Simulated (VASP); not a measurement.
Wanted: the native input for a VASP 6.6.1 run.

- Task: single point
- Functional: revPBE
- Potentials or basis: VASP PAW PBE potentials, release 64 (Bi_d, Rb_sv, Na_pv, F)
- Cutoff: 520 eV
- k mesh: 3 × 3 × 1
- Occupations: fermi-dirac, width 0.05 eV
- Spin: collinear spin, zero start
- Starting moments: [0.0, 0.0, 0.0, 0.0, 0.0, 0.0, 0.0, 0.0, 0.0, 0.0] μB
- Dipole correction: no
- Further INCAR settings: ALGO = Fast; EDIFF = 1e-06; NBANDS = 56

The structure of Rb2NaBiF6 lies in POSCAR:

```
Rb2NaBiF6
1.0
   -6.2733740000      0.0000000000      0.0000000000
   -3.1564300000      5.4484020000      0.0000000000
    0.0000000000      0.0000000000    -13.0542930000
Bi Rb Na F
1 2 1 6
Direct
    0.8494429727      0.8949701215      0.8726448839
    0.5125964984      0.5976310118      0.7616210238
    0.2037673591      0.2255659549      0.9555424411
    0.1835897278      0.2401006754      0.6583157740
    0.7736881799      0.6542485301      0.9745127522
    0.4633228793      0.0608989572      0.7359622616
    0.1053689071      0.0251161717      0.7247692387
    0.1983230752      0.7536819053      0.9373288159
    0.0775765146      0.5353400869      0.7413843094
    0.7043635831      0.2866161491      0.9436914738
```

The cell was built by a generator and needn't be a form met in nature.

The input as run:

INCAR

```
ALGO = Fast
EDIFF = 1E-6
ENCUT = 520
GGA = RE
ISIF = 2
ISMEAR = -1
ISPIN = 2
LASPH = True
LCHARG = False
LORBIT = 11
LREAL = False
LWAVE = False
MAGMOM = 0 0 0 0 0 0 0 0 0 0
NBANDS = 56
NELM = 150
PREC = Accurate
SIGMA = 0.05
```

KPOINTS

```
k-points
0
Gamma
  3 3 1
```

Potentials or basis: VASP PAW PBE potentials, release 64 (Bi_d, Rb_sv, Na_pv, F).

The run is started by

```sh
$ cat potpaw_PBE.64/Bi_d/POTCAR potpaw_PBE.64/Rb_sv/POTCAR potpaw_PBE.64/Na_pv/POTCAR potpaw_PBE.64/F/POTCAR > POTCAR
$ mpirun -np 1 vasp_std > vasp.out
```

Results of the run:

```
Largest force                                         : 4.644 eV/Å
Band gap on the k mesh                                : 3.46 eV, direct
Net moment                                            : 0.00 μB per cell
Valence electrons inside the program's atomic spheres : Bi 12.42; Rb 7.32, 7.31; Na 6.14; F 6.05, 6.10, 6.08, 6.04
```

Caveat: the PAW data sets were made with another functional, which shifts forces and pressure a little; spin-orbit coupling is left out, which as a rule narrows the gap of such compounds by several tenths of an eV.

Wall time 10 min on 1 thread of Intel(R) Xeon(R) Platinum 8488C (Sapphire Rapids) (shared host), peak memory 0.78 GiB.
